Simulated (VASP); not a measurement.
These are PW91 GGA, VASP's PBE PAW potentials (set 64) (plane waves; VASP) values and carry that method's errors.

VASP ran on this input.

**INCAR**
```
SYSTEM = Ca atom
PREC = Normal
ENCUT = 520
EDIFF = 1E-6
NELM = 200
ALGO = All
LREAL = .FALSE.
LASPH = .TRUE.
ISMEAR = 0
SIGMA = 0.01
GGA = 91
ISPIN = 2
MAGMOM = 0
LORBIT = 10
LWAVE = .FALSE.
LCHARG = .FALSE.
ISYM = 0
NUPDOWN = 0
```

POSCAR:
```
Ca atom
1
   12.0000000000     0.0000000000     0.0000000000
    0.0000000000    12.5000000000     0.0000000000
    0.0000000000     0.0000000000    13.0000000000
Ca
1
Direct
  0.0000000000   0.0000000000   0.0000000000
```

File KPOINTS:
```
K-points
0
gamma
 1 1 1
```

POTCAR, in this order: Ca_sv (PBE.64 set). Program: vasp_gam. Read from the step before: WAVECAR.

The resulting files:

OSZICAR:
```
       N       E                     dE             d eps       ncg     rms           ort
SDA:   1    -0.258862650160E-01   -0.25886E-01    0.00000E+00     9   0.280E-02   0.000E+00
CGA:   2    -0.266231341685E-01   -0.73687E-03   -0.73600E-03     9   0.120E-02   0.164E-04
CGA:   3    -0.267568207364E-01   -0.13369E-03   -0.13264E-03     9   0.194E-03  -0.107E-04
CGA:   4    -0.267959266971E-01   -0.39106E-04   -0.39135E-04     9   0.120E-03  -0.454E-05
CGA:   5    -0.268184349501E-01   -0.22508E-04   -0.22518E-04     9   0.375E-04   0.198E-05
CGA:   6    -0.268255625269E-01   -0.71276E-05   -0.71371E-05     9   0.138E-04   0.992E-06
CGA:   7    -0.268290872921E-01   -0.35248E-05   -0.35393E-05     9   0.835E-05  -0.266E-06
CGA:   8    -0.268314264298E-01   -0.23391E-05   -0.23788E-05     9   0.445E-05  -0.444E-06
CGA:   9    -0.268326420573E-01   -0.12156E-05   -0.12648E-05     9   0.223E-05  -0.546E-06
CGA:  10    -0.268331487372E-01   -0.50668E-06   -0.53084E-06     9   0.786E-06  -0.466E-06
   1 F= -.26833149E-01 E0= -.26833149E-01  d E =-.452115E-53  mag=     0.0000
```

**OUTCAR**
```
------------------------ aborting loop because EDIFF is reached ----------------------------------------
  FORCE on cell =-STRESS in cart. coord.  units (eV):
  Direction    XX          YY          ZZ          XY          YZ          ZX
  --------------------------------------------------------------------------------------
  Total       -0.0317632     -0.0199638     -0.0142107      0.0000035     -0.0000004      0.0000007
  in kB       -0.0260976     -0.0164029     -0.0116759      0.0000029     -0.0000003      0.0000006
  external PRESSURE =      -0.0180588 kB  Pullay stress =       0.0000000 kB
  volume of cell :     1950.00
      direct lattice vectors                 reciprocal lattice vectors
    12.000000000  0.000000000  0.000000000     0.083333333  0.000000000  0.000000000
     0.000000000 12.500000000  0.000000000     0.000000000  0.080000000  0.000000000
     0.000000000  0.000000000 13.000000000     0.000000000  0.000000000  0.076923077
 POSITION                                       TOTAL-FORCE (eV/Angst)
 -----------------------------------------------------------------------------------
      0.00000      0.00000      0.00000        -0.000002     -0.000001     -0.000002
 -----------------------------------------------------------------------------------
    total drift:                               -0.000002     -0.000001     -0.000002
  FREE ENERGIE OF THE ION-ELECTRON SYSTEM (eV)
  ---------------------------------------------------
  free  energy   TOTEN  =        -0.0268331487 eV

  energy  without entropy=       -0.0268331487  energy(sigma->0) =       -0.02683315

 total charge

# of ion       s       p       d       tot
------------------------------------------
    1        2.188   5.789   0.000   7.977

 magnetization (x)

# of ion       s       p       d       tot
------------------------------------------
    1       -0.000   0.000   0.000  -0.000
```
(Selected blocks of OUTCAR.)

The atom is in its closed-shell 4s² singlet, the ground state of Ca.

The cell is a free atom in a box.
